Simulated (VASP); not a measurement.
Data:

```yaml
crystal:
  lattice:
    - [0.00000, 2.62378, 2.64261]
    - [2.53263, 0.00000, 2.64261]
    - [2.53263, 2.62378, 0.00000]
  atoms:
    - { symbol: Sr, position: [0.00000, 0.00000, 0.00000] }
    - { symbol: O, position: [0.48687, 0.51313, 0.51313] }
```

The numbers are results of PBE GGA, VASP's PBE PAW potentials (set 64) (plane waves; VASP), not measurements. Numerical set-up: 520 eV cut-off, 8×8×8 Γ-centred mesh, Gaussian smearing of 0.050 eV, potentials Sr_sv O.

Predict the energy per atom (σ→0).

```yaml
energy per atom (σ→0): -580.5 kJ/mol of atoms
```

Total energies compare only between runs with the same potentials, cut-off and functional.

The compound is SrO in the rock salt structure. The cell was not relaxed at this level, atoms are displaced from their ideal sites.
